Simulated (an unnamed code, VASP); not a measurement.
# Cross-check of ZnGa37O57 (amorphous Ga2O3) between VASP and the unnamed code, part 2 of 2

Wanted: the spread between two codes on one cell, functional and k mesh. Of the first pair: The structure shown is the start of the unnamed-code relaxation below; VASP solves that cell, so the two are compared at the walk's first step.

VASP 6.6.1 and the unnamed code.

So far: Starting point; the unnamed code: relaxation, PBE.

## 3. VASP: single point, PBE, start cell, pair 1

Level of this step: PBE, spin-polarised from a ferromagnetic start; plane waves and PAW (Ga_d, Zn, O) (VASP).

The same cell, functional, mesh and smearing now go to VASP, with its own data sets.

Lines of VASP's logs that name or quote its potential files are left out.

The input, INCAR:

```
SYSTEM = ZnGa37O57
PREC = Accurate
ENCUT = 520
EDIFF = 1E-06
NELM = 200
ISMEAR = -1
SIGMA = 0.025
LREAL = Auto
ALGO = Normal
GGA = PE
NBANDS = 488
ISPIN = 2
MAGMOM = 0 -0 -0 -0 0 0 -0 -0 0 0 0 0 -0 0 0 0 0 -0 0 0 0 -0 0 -0 -0 0 -0 -0 0 0 -0 -0 0 -0 0 -0 -0 0.05 0.03 0.09 0 0 0 0 0 0 0 0.01 0 0.01 0 0 0.01 0.01 0.01 0 0.01 0 0.01 0 0.1 0 0.08 0 0.01 0 0 0 0.01 0.01 0.09 0 0 0.01 0.01 0 0.07 0 0 0 0.01 0.02 0 0.03 0 0.13 0 0 0 0.04 0 0 0 0 0.02
LORBIT = 11
LWAVE = .FALSE.
LCHARG = .FALSE.
ISIF = 2
LASPH = .TRUE.
GGA_COMPAT = .FALSE.
NCORE = 2
```

The input, POSCAR:

```
ZnGa37O57
1.0
   10.8391200000      0.0000000000      0.0000000000
    0.0000000000     10.8391200000      0.0000000000
    0.0000000000      0.0000000000     10.8391200000
Ga Zn O
37 1 57
Direct
    0.9962801408      0.9489608012      0.6597122276
    0.6408915115      0.2410158758      0.3916092819
[... 3 atom lines left out ...]
    0.7876561935      0.1860667656      0.8685114659
    0.3801600130      0.0033582062      0.6437238447
    0.7065333717      0.9924237392      0.0381673051
[... 1 atom line left out ...]
    0.8592210438      0.2289577014      0.5988124497
[... 6 atom lines left out ...]
    0.2803917661      0.2942766571      0.7133420425
    0.6913937663      0.4759242448      0.6488903158
[... 3 atom lines left out ...]
    0.9044830208      0.4238628228      0.8569422610
[... 1 atom line left out ...]
    0.6544719498      0.9389507635      0.3598262590
    0.4932596004      0.3881588173      0.8645628058
    0.9212186967      0.1086988612      0.3836289293
    0.3967757530      0.5390659020      0.5926126844
    0.4799374857      0.0941497096      0.9113101433
[... 3 atom lines left out ...]
    0.6720287256      0.9530663006      0.6804426928
[... 1 atom line left out ...]
    0.3692642945      0.2319560998      0.4552399088
[... 3 atom lines left out ...]
    0.5777037250      0.2102107920      0.6756268037
    0.4795038712      0.2686564961      0.3154038335
    0.5273767612      0.0341263866      0.7336296674
    0.3392710847      0.9432407797      0.4836462739
[... 3 atom lines left out ...]
    0.4272302549      0.1199543874      0.0868520692
[... 2 atom lines left out ...]
    0.6406239621      0.1583892419      0.9651613784
[... 1 atom line left out ...]
    0.9563414742      0.0830510226      0.5659038741
[... 3 atom lines left out ...]
    0.3190757183      0.0174368399      0.8621825388
    0.5411140388      0.9239403199      0.9721730177
[... 2 atom lines left out ...]
    0.3748920577      0.3741632162      0.5668541358
    0.9396888308      0.2824768062      0.4492431120
[... 1 atom line left out ...]
    0.5246182347      0.1677534708      0.5175235628
    0.4503133096      0.3753164464      0.0323827027
[... 2 atom lines left out ...]
    0.8058311007      0.5421565588      0.7705607097
    0.6701005248      0.7926842770      0.7527271587
[... 2 atom lines left out ...]
    0.8500321059      0.3145181528      0.9812973747
    0.7455494542      0.0957734576      0.4027817756
    0.6379115648      0.3546966912      0.7746293057
    0.5400069378      0.5657931640      0.6861442626
[... 1 atom line left out ...]
    0.3898655979      0.8338038512      0.7178811564
    0.8967425400      0.2822830636      0.7574784669
[... 1 atom line left out ...]
    0.2888887659      0.1478441054      0.6127342441
[... 1 atom line left out ...]
    0.8242274281      0.0162190289      0.9103783333
[... 2 atom lines left out ...]
    0.7368033567      0.1190687067      0.6931743536
[... 1 atom line left out ...]
    0.3322871229      0.4471303943      0.8244303966
    0.6087025515      0.8872122460      0.5317313583
    0.4415026312      0.2329432648      0.7990224299
[... 2 atom lines left out ...]
    0.7289337142      0.6213788573      0.5428392711
    0.7111555182      0.3309124726      0.5431990789
[... 4 atom lines left out ...]
    0.1893603909      0.2581205854      0.8656699068
```

The input, KPOINTS:

```
Automatic mesh
0
Gamma
1 1 1
0 0 0
```

Potentials, in the order of the species: Ga_d, Zn and O (PBE family, release 64).

The run is started by

```sh
$ mpirun -np 8 vasp_gam
```

Numbers of over 12 decimals in the logs are rounded to 6 here.

The log of the run:

```text
[banner, memory and clock lines left out]
running    8 mpi-ranks, on    1 nodes
[...]
LDA part: xc-table for (Slater+PW92), standard interpolation
 POSCAR, INCAR and KPOINTS ok, starting setup
[...]
entering main loop
       N       E                     dE             d eps       ncg     rms          rms(c)
DAV:   1     0.235630891429E+05    0.23563E+05   -0.30503E+05  1960   0.339E+03
DAV:   2     0.571914242738E+04   -0.17844E+05   -0.16998E+05  1952   0.101E+03
DAV:   3     0.245310826656E+03   -0.54738E+04   -0.51629E+04  2544   0.384E+02
DAV:   4    -0.569889291766E+03   -0.81520E+03   -0.79560E+03  2344   0.155E+02
[...]
DAV:  28    -0.547196936716E+03    0.86564E-05   -0.18685E-05  2120   0.194E-02    0.110E-02
DAV:  29    -0.547196936112E+03    0.60379E-06   -0.13420E-05  2424   0.133E-02    0.992E-03
DAV:  30    -0.547196935850E+03    0.26221E-06   -0.60539E-06  1920   0.126E-02
   1 F= -.54719694E+03 E0= -.54718088E+03  d E =-.321020E-01  mag=    -0.9829
```

From OUTCAR (step 3):

```text
  Total        5.5417252     -9.2624610    -19.2334326     -1.0494463      8.7264304    -17.1026988
  in kB        6.9722588    -11.6534604    -24.1983252     -1.3203489     10.9790595    -21.5175666
  external PRESSURE =      -9.6265089 kB  Pullay stress =       0.0000000 kB

 POSITION                                       TOTAL-FORCE (eV/Angst)
 -----------------------------------------------------------------------------------
     10.79880     10.28590      7.15070        -0.057900      0.020941      0.009615
      6.94670      2.61240      4.24470        -0.120164     -0.103396      0.333344
      1.56900      1.73260      2.22050         0.029020     -0.007851      0.016707
      6.42130      7.80280      6.48660        -0.016588      0.055617      0.013501
      1.86910     10.06360      4.51280         0.005352      0.034166      0.019478
[...]
3.60170      4.84650      8.93610        -0.026309     -0.015913     -0.011607
      6.59780      9.61660      5.76350        -0.020440     -0.056281     -0.024406
      4.78550      2.52490      8.66070        -0.612186      0.106881      0.455474
      8.44010      8.90740      3.89860        -0.009542     -0.011655     -0.005975
      2.60440      6.63450      6.75260        -0.020786      0.012153      0.003094
      7.90100      6.73520      5.88390         0.021801     -0.029112     -0.011076
      7.70830      3.58680      5.88780         0.249934      0.224042     -0.244004
      1.26410      0.54750      0.55920        -0.022155      0.017418     -0.014020
[...]
-----------------------------------------------------------------------------------
    total drift:                               -0.010699     -0.013301     -0.001111

  FREE ENERGIE OF THE ION-ELECTRON SYSTEM (eV)
  ---------------------------------------------------
  free  energy   TOTEN  =      -547.1969358497 eV

  energy  without entropy=     -547.1648338705  energy(sigma->0) =     -547.18088486

 magnetization (x)
# of ion       s       p       d       tot
------------------------------------------
    1        0.000   0.000  -0.000   0.000
    2        0.002   0.001  -0.001   0.002
    3        0.000   0.000  -0.000   0.000
    4        0.000   0.000  -0.000  -0.000
    5        0.000   0.000  -0.000   0.000
    6        0.000   0.001  -0.000   0.001
    7        0.001   0.001  -0.001   0.001
    8        0.000   0.000  -0.000   0.000
    9        0.000   0.000  -0.000   0.000
   10        0.001   0.001  -0.001   0.002
   11        0.000  -0.000  -0.000  -0.000
   12        0.000   0.000  -0.000   0.000
   13        0.000   0.000  -0.000   0.000
[...]
--------------------------------------------------
tot          0.007  -0.740  -0.118  -0.851

[... 3 further parts left out ...]
[key lines of the parts left out:]
E-fermi :   1.8089
```

The run ends at a pressure of -0.96 GPa, with forces up to 1.6 eV/Å.

## 4. Side by side

Known differences besides the potentials themselves: VASP starts from the moments at which the unnamed code ended; the cutoff is 420 eV in the unnamed code and 520 eV in VASP (PREC = Accurate, projectors in real space). Total energies have different zeros and are not compared.

Forces on 9 of the 95 atoms, those with the largest forces and the largest differences (eV/Å; atoms numbered as in POSCAR):

```csv
atom,"unnamed code x, y, z","VASP x, y, z"
Ga25,"0.266, 0.029, -0.117","0.319, 0.082, -0.112"
Zn38,"0.165, 0.714, 0.200","0.171, 0.738, 0.225"
O40,"-0.277, -0.609, 0.335","-0.279, -0.619, 0.366"
O61,"-0.504, -0.314, -1.364","-0.527, -0.372, -1.424"
O71,"0.140, 0.494, 0.607","0.187, 0.511, 0.638"
O82,"0.752, -0.547, 0.118","0.799, -0.569, 0.120"
O84,"-0.002, -0.075, 0.034","-0.026, -0.016, -0.012"
O86,"-0.566, 0.121, 0.446","-0.612, 0.107, 0.455"
O90,"0.249, 0.216, -0.230","0.250, 0.224, -0.244"
```

The forces differ by 21 meV/Å r.m.s., which is 12.7 % of the r.m.s. force of 0.162 eV/Å (both taken over all components). Moments aren't recorded for both runs of this pair, so they may hold unlike magnetic states.

## 5. The unnamed code: relaxation, PBE

This run makes the geometry at which the two programs are then compared.

The structure compared here is the end of the unnamed-code relaxation.

This is the run of step 2 again, met here at its other cell.

## 6. VASP: single point, PBE, relaxed atoms in a fixed cell, pair 2

The same cell, functional, mesh and smearing now go to VASP, with its own data sets.

INCAR is that of step 3.

The input, POSCAR:

```
ZnGa37O57
1.0
   10.8391200000      0.0000000000      0.0000000000
    0.0000000000     10.8391200000      0.0000000000
    0.0000000000      0.0000000000     10.8391200000
Ga Zn O
37 1 57
Direct
    0.9984500000      0.9483300000      0.6574200000
    0.6395600000      0.2382700000      0.3913700000
[... 3 atom lines left out ...]
    0.7845200000      0.1899400000      0.8695300000
    0.4055100000      0.0112600000      0.6175500000
    0.7091900000      0.9935200000      0.0432500000
[... 1 atom line left out ...]
    0.8573700000      0.2242800000      0.6016900000
[... 6 atom lines left out ...]
    0.2830600000      0.2920800000      0.7128900000
    0.6875100000      0.4782400000      0.6539600000
[... 3 atom lines left out ...]
    0.9041100000      0.4270900000      0.8567400000
[... 1 atom line left out ...]
    0.6511100000      0.9384400000      0.3631200000
    0.4935500000      0.3890400000      0.8688700000
    0.9202500000      0.1087900000      0.3849400000
    0.3964800000      0.5376300000      0.5900900000
    0.4820600000      0.0946400000      0.9107600000
[... 3 atom lines left out ...]
    0.6750300000      0.9547500000      0.6841000000
[... 1 atom line left out ...]
    0.3651900000      0.2315600000      0.4526800000
[... 3 atom lines left out ...]
    0.5791400000      0.2202400000      0.6684000000
    0.4808500000      0.2720800000      0.3182200000
    0.5299200000      0.0327300000      0.7398200000
    0.3380400000      0.9366000000      0.4754400000
[... 3 atom lines left out ...]
    0.4287600000      0.1187500000      0.0906400000
[... 2 atom lines left out ...]
    0.6397500000      0.1627900000      0.9694200000
[... 1 atom line left out ...]
    0.9625000000      0.0845600000      0.5637200000
[... 3 atom lines left out ...]
    0.3212100000      0.0186400000      0.8750700000
    0.5491700000      0.9256600000      0.9756400000
[... 2 atom lines left out ...]
    0.3799500000      0.3713000000      0.5667600000
    0.9336900000      0.2851800000      0.4522300000
[... 1 atom line left out ...]
    0.5103800000      0.1448100000      0.5129300000
    0.4478300000      0.3745800000      0.0356900000
[... 2 atom lines left out ...]
    0.8062600000      0.5455600000      0.7712900000
    0.6702000000      0.7937200000      0.7542600000
[... 2 atom lines left out ...]
    0.8509200000      0.3187500000      0.9822800000
    0.7446800000      0.0961800000      0.4087700000
    0.6417700000      0.3624400000      0.7866400000
    0.5359700000      0.5680400000      0.6876700000
[... 1 atom line left out ...]
    0.3940400000      0.8388200000      0.7133100000
    0.8941500000      0.2866800000      0.7571200000
[... 1 atom line left out ...]
    0.2894400000      0.1450100000      0.6125700000
[... 1 atom line left out ...]
    0.8307400000      0.0256800000      0.9226300000
[... 2 atom lines left out ...]
    0.7460100000      0.1139600000      0.6979800000
[... 1 atom line left out ...]
    0.3324300000      0.4468700000      0.8255100000
    0.6025900000      0.8911000000      0.5358300000
    0.4410300000      0.2352700000      0.8006900000
[... 2 atom lines left out ...]
    0.7252400000      0.6216300000      0.5452200000
    0.6989100000      0.3261100000      0.5473300000
[... 4 atom lines left out ...]
    0.1898300000      0.2573200000      0.8643100000
```

KPOINTS is that of step 3.

The run is started by

```sh
$ mpirun -np 8 vasp_gam
```

The log of the run:

```text
[... set-up lines as in an earlier step ...]
 entering main loop
       N       E                     dE             d eps       ncg     rms          rms(c)
DAV:   1     0.235658158841E+05    0.23566E+05   -0.30444E+05  1968   0.339E+03
DAV:   2     0.571723581581E+04   -0.17849E+05   -0.17005E+05  1952   0.101E+03
DAV:   3     0.254410215716E+03   -0.54628E+04   -0.51653E+04  2488   0.384E+02
DAV:   4    -0.566888329493E+03   -0.82130E+03   -0.80144E+03  2320   0.154E+02
[...]
DAV:  29    -0.547551288402E+03   -0.12699E-04   -0.29322E-05  2264   0.224E-02    0.183E-02
DAV:  30    -0.547551288734E+03   -0.33123E-06   -0.18740E-05  2400   0.171E-02    0.117E-02
DAV:  31    -0.547551287747E+03    0.98685E-06   -0.51193E-06  1864   0.181E-02
   1 F= -.54755129E+03 E0= -.54753025E+03  d E =-.420727E-01  mag=     0.9979
```

Hardware: 8 MPI ranks of AMD EPYC 9R45 (Zen 5), shared host.

OUTCAR, selected parts (step 6):

```text
  Total        1.4095195    -13.7395602    -22.1288084     -0.1805780      8.1164644    -14.9999411
  in kB        1.7733710    -17.2862720    -27.8411094     -0.2271921     10.2116377    -18.8720059
  external PRESSURE =     -14.4513368 kB  Pullay stress =       0.0000000 kB

 POSITION                                       TOTAL-FORCE (eV/Angst)
 -----------------------------------------------------------------------------------
     10.82232     10.27906      7.12585         0.000234      0.020863     -0.019705
      6.93227      2.58264      4.24211         0.035221      0.026243     -0.011381
      1.52897      1.71041      2.19958         0.020693      0.013923     -0.011057
      6.37546      7.82725      6.51962        -0.027924      0.035122      0.024340
      1.84959     10.02998      4.46680        -0.023420      0.030668      0.023279
[...]
3.60325      4.84368      8.94780        -0.027551      0.046724     -0.035509
      6.53155      9.65874      5.80793        -0.013103      0.018489     -0.005431
      4.78038      2.55012      8.67877        -0.013960     -0.044659     -0.003507
      8.40996      8.91301      3.95660        -0.031536      0.012549      0.013905
      2.61537      6.64395      6.71809        -0.000083      0.012005     -0.027968
      7.86096      6.73792      5.90971         0.010079     -0.016068     -0.007626
      7.57557      3.53475      5.93258         0.021397      0.015857     -0.019610
      1.20932      0.52017      0.53003        -0.036781      0.012520     -0.006929
[...]
-----------------------------------------------------------------------------------
    total drift:                               -0.014977     -0.002253      0.003501

  FREE ENERGIE OF THE ION-ELECTRON SYSTEM (eV)
  ---------------------------------------------------
  free  energy   TOTEN  =      -547.5512877467 eV

  energy  without entropy=     -547.5092150725  energy(sigma->0) =     -547.53025141

 magnetization (x)
# of ion       s       p       d       tot
------------------------------------------
    1       -0.000  -0.000   0.000  -0.000
    2       -0.001  -0.001   0.001  -0.001
    3       -0.000  -0.000   0.000  -0.000
    4       -0.000  -0.000   0.000  -0.000
    5       -0.000  -0.000   0.000  -0.000
    6       -0.001  -0.000   0.001   0.000
    7       -0.002  -0.002   0.000  -0.004
    8       -0.000  -0.000   0.000  -0.000
    9       -0.000  -0.000   0.000  -0.000
   10       -0.001  -0.001   0.001  -0.001
   11       -0.000  -0.000   0.000  -0.000
   12       -0.001  -0.001   0.001  -0.001
   13       -0.000  -0.000   0.000  -0.000
[...]
--------------------------------------------------
tot         -0.014   0.792   0.069   0.847

[... 2 parts as in an earlier step ...]

[... 1 further part left out ...]
[key lines of the parts left out:]
E-fermi :   1.7271
```

The gap is under twice the smearing width, so the edge states are partly filled and the run can't tell a small gap from a semimetal.

## 7. Side by side

What differs besides the data sets and the points named for the pairs above, as far as they apply: site moments are counted in spheres of each program's own size. Total energies have different zeros and are not compared.

The two programs side by side:

```csv
quantity,unnamed code,VASP,difference
total moment (μB),1.00,1.00,0.00
moment on O86 (μB),0.12,0.12,0.00
moment on O61 (μB),0.10,0.09,+0.01
moment on O71 (μB),0.09,0.09,0.00
moment on O40 (μB),0.09,0.09,0.00
moment on O63 (μB),0.08,0.08,0.00
moment on O77 (μB),0.07,0.07,0.00
moment on Zn38 (μB),0.05,0.04,+0.01
```

Forces on 8 of the 95 atoms, those with the largest forces and the largest differences (eV/Å; atoms numbered as in POSCAR):

```csv
atom,"unnamed code x, y, z","VASP x, y, z"
Ga15,"0.012, -0.011, 0.011","0.044, -0.039, -0.007"
Ga25,"-0.029, 0.024, 0.005","0.021, 0.076, 0.018"
Ga32,"0.013, -0.022, 0.000","0.058, -0.013, 0.009"
O55,"0.018, 0.011, 0.012","0.017, -0.043, -0.032"
O71,"0.037, 0.005, -0.015","0.083, -0.009, 0.011"
O72,"0.047, -0.002, 0.014","0.027, -0.013, 0.070"
O74,"0.013, -0.028, -0.007","0.066, -0.035, -0.036"
O84,"0.000, -0.011, 0.011","-0.028, 0.047, -0.036"
```

The forces differ by 20 meV/Å r.m.s., which is 85.0 % of the r.m.s. force of 0.024 eV/Å (both taken over all components).

## 8. What came out

| Item | Value |
| --- | --- |
| r.m.s. force difference (single point, PBE, start cell, pair 1) | 21 meV/Å |
| r.m.s. force difference (single point, PBE, relaxed atoms in a fixed cell, pair 2) | 20 meV/Å |

What this shows: The r.m.s. force difference is 21 meV/Å (single point, PBE, start cell, pair 1), beyond the 12 meV/Å picked in this series as the mark of a large difference. What causes the difference of the single point, PBE, start cell, pair 1 pair stays open here. What causes the difference of the single point, PBE, relaxed atoms in a fixed cell, pair 2 pair stays open here. How closely two codes agree says nothing of how well the functional describes the real material.

[Lines on the potential files, build, host, timing and source positions are cut from VASP's logs without a mark.]

[Logs are printed without paths, hosts, clocks, repeated set-up lines and the standing remarks that a program may print on its own settings, such as how far it seeks lower states.]

[Hosts, paths, dates, database ids (printed as entryN), source tags and the programs' standing remarks are cut or masked in the printed files.]

[VASP runs that did not converge can be left out without a line of their own.]
